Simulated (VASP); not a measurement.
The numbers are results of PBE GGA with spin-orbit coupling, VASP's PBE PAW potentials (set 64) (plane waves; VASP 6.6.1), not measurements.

VASP ran on this input.

### INCAR
```
SYSTEM  =  Eu
PREC  =  Accurate; ENCUT  =  300; LREAL  =  .False.
LASPH  =  .True.
EDIFF  =  1E-6; NELM  =  100; ALGO  =  Normal
LMAXMIX  =  6
ISMEAR  =  0; SIGMA  =  0.2
GGA  =  PE; GGA_COMPAT  =  .False.
LSORBIT  =  .True.; LNONCOLLINEAR  =  .True.
ISIF  =  2
LWAVE  =  .False.; LCHARG  =  .False.; LORBIT  =  11
```

File KPOINTS:
```
Automatic
0
gamma
8 8 8
0 0 0
```

File POSCAR:
```
Eu
1.0
 -2.2343760000   2.2343760000   2.2343760000
  2.2343760000  -2.2343760000   2.2343760000
  2.2343760000   2.2343760000  -2.2343760000
Eu
1
Cart
  0.0000000000   0.0000000000   0.0000000000
```

POTCAR, in this order: Eu (PBE.64 set). Program: vasp_ncl. The INCAR's line for the spin-polarised start is left out here.

What VASP printed:

OSZICAR:
```
       N       E                     dE             d eps       ncg     rms          rms(c)
DAV:   1     0.126553605279E+03    0.12655E+03   -0.44739E+03  5712   0.152E+03
DAV:   2     0.175807982642E+02   -0.10897E+03   -0.96813E+02  6040   0.234E+02
DAV:   3    -0.546765438683E+01   -0.23048E+02   -0.22600E+02  5912   0.109E+02
DAV:   4    -0.960529114791E+01   -0.41376E+01   -0.41129E+01  9928   0.400E+01
DAV:   5    -0.970412283788E+01   -0.98832E-01   -0.98732E-01  7504   0.851E+00    0.421E+01
DAV:   6    -0.129202242299E+02   -0.32161E+01   -0.28308E+00  6080   0.195E+01    0.309E+01
DAV:   7    -0.119752375113E+02    0.94499E+00   -0.88272E-01  8120   0.101E+01    0.158E+01
DAV:   8    -0.122959282119E+02   -0.32069E+00   -0.27687E+00  6064   0.242E+01    0.104E+01
DAV:   9    -0.120141128817E+02    0.28182E+00   -0.48388E-01  6296   0.108E+01    0.511E+00
DAV:  10    -0.119694764653E+02    0.44636E-01   -0.94631E-02  8768   0.396E+00    0.282E+00
DAV:  11    -0.119527438924E+02    0.16733E-01   -0.22205E-02  9096   0.206E+00    0.159E+00
DAV:  12    -0.119489713416E+02    0.37726E-02   -0.10057E-02  9648   0.128E+00    0.700E-01
DAV:  13    -0.119497354753E+02   -0.76413E-03   -0.34078E-03  8864   0.542E-01    0.533E-01
DAV:  14    -0.119495666264E+02    0.16885E-03   -0.55706E-04  8792   0.216E-01    0.344E-01
DAV:  15    -0.119496852463E+02   -0.11862E-03   -0.15279E-04  8928   0.139E-01    0.295E-01
DAV:  16    -0.119495453498E+02    0.13990E-03   -0.28212E-04  7056   0.238E-01    0.719E-02
DAV:  17    -0.119495605570E+02   -0.15207E-04   -0.44709E-05  9152   0.929E-02    0.116E-01
DAV:  18    -0.119495507886E+02    0.97684E-05   -0.37710E-05  8000   0.881E-02    0.207E-02
DAV:  19    -0.119495529459E+02   -0.21572E-05   -0.75472E-06  9472   0.274E-02    0.471E-02
DAV:  20    -0.119495513849E+02    0.15609E-05   -0.25522E-06  6680   0.167E-02    0.308E-02
DAV:  21    -0.119495511946E+02    0.19037E-06   -0.19529E-07  5280   0.541E-03
   1 F= -.11949551E+02 E0= -.11927421E+02  d E =-.442614E-01  mag=    -0.0000     0.0000     7.2448
```

**OUTCAR**
```
------------------------ aborting loop because EDIFF is reached ----------------------------------------
  FORCE on cell =-STRESS in cart. coord.  units (eV):
  Direction    XX          YY          ZZ          XY          YZ          ZX
  --------------------------------------------------------------------------------------
  Total       -0.8440657     -0.8440657     -0.8509847     -0.0000001      0.0000000     -0.0000000
  in kB      -30.3080545    -30.3080545    -30.5564971     -0.0000034      0.0000000     -0.0000000
  external PRESSURE =     -30.3908687 kB  Pullay stress =       0.0000000 kB
  volume of cell :       44.62
      direct lattice vectors                 reciprocal lattice vectors
    -2.234376000  2.234376000  2.234376000     0.000000000  0.223776124  0.223776124
     2.234376000 -2.234376000  2.234376000     0.223776124  0.000000000  0.223776124
     2.234376000  2.234376000 -2.234376000     0.223776124  0.223776124  0.000000000
 POSITION                                       TOTAL-FORCE (eV/Angst)
 -----------------------------------------------------------------------------------
      0.00000      0.00000      0.00000         0.000000     -0.000000     -0.000000
 -----------------------------------------------------------------------------------
    total drift:                                0.000000      0.000000      0.000000
  FREE ENERGIE OF THE ION-ELECTRON SYSTEM (eV)
  ---------------------------------------------------
  free  energy   TOTEN  =       -11.9495511946 eV

  energy  without entropy=      -11.9052898234  energy(sigma->0) =      -11.92742051

 total charge

# of ion       s       p       d       f       tot
--------------------------------------------------
    1        2.082   5.723   0.283   6.632  14.720

 magnetization (x)

# of ion       s       p       d       f       tot
--------------------------------------------------
    1       -0.000   0.000   0.000   0.000   0.000

 magnetization (y)

# of ion       s       p       d       f       tot
--------------------------------------------------
    1        0.000   0.000  -0.000   0.000  -0.000

 magnetization (z)

# of ion       s       p       d       f       tot
--------------------------------------------------
    1       -0.005  -0.080   0.128   6.593   6.636

 Ion:    1  E_soc:     -1.1361719
```
(Selected blocks of OUTCAR.)

File OUTCAR:
```
 val. band max:        1.8460850989   @ k =   0.5000   0.5000   0.3750

 cond. band min:       1.8911872296   @ k =   0.2500   0.2500   0.2500


 Fermi energy:         1.8899344421

 k-point     1 :       0.0000    0.0000    0.0000
  band No.  band energies     occupation
      1     -39.8969      1.00000
      2     -36.8156      1.00000
      3     -20.4904      1.00000
      4     -19.7766      1.00000
      5     -17.3244      1.00000
      6     -16.1902      1.00000
      7     -15.5526      1.00000
      8     -15.1008      1.00000
      9      -2.4057      1.00000
     10      -1.6657      1.00000
     11       1.0616      1.00000
     12       1.1712      1.00000
     13       1.2513      1.00000
     14       1.4460      0.99915
     15       1.4569      0.99890
     16       1.5777      0.98638
     17       1.6419      0.96026
     18       3.5661      0.00000
     19       3.6018      0.00000
     20       3.6618      0.00000
     21       4.5258      0.00000
     22       4.5814      0.00000
     23       4.6298      0.00000
     24       5.2443      0.00000
     25       5.2620      0.00000
     26       5.6855      0.00000
     27       5.7619      0.00000
     28       5.8166      0.00000
     29       6.2119      0.00000
     30       6.3177      0.00000
     31       6.3964      0.00000
     32       6.4143      0.00000

 k-point     2 :       0.1250    0.0000    0.0000
  band No.  band energies     occupation
      1     -39.8930      1.00000
      2     -36.8107      1.00000
      3     -20.5084      1.00000
      4     -19.7980      1.00000
      5     -17.3515      1.00000
      6     -16.2228      1.00000
      7     -15.5924      1.00000
      8     -15.1332      1.00000
      9      -2.0709      1.00000
     10      -1.3170      1.00000
     11       1.0583      1.00000
     12       1.1648      1.00000
     13       1.2557      1.00000
     14       1.4302      0.99942
     15       1.4557      0.99893
     16       1.5579      0.99057
...
```

At this cut-off the stress carries a Pulay error, which pulls relaxed volumes low. The run starts from a moment of 7 μB along z. With one atom in the cell only ferromagnetic order is possible, whereas europium's true ground state is a spin spiral. The result is a metal: the printed valence and conduction band edges are only mesh levels on either side of the Fermi energy, not the edges of a gap.

The structure comes from a computed database's Eu entry; how it stands against other phases isn't given here. The cell was scaled from that entry's and not relaxed at this level, so part of the printed pressure comes from the scaling. The run is one of a series of settings (GGA_COMPAT = .FALSE., ISPIN removed, LNONCOLLINEAR = .TRUE., LSORBIT = .TRUE., another spin-polarised start, program vasp_ncl against the base run), some of them coarse on purpose.
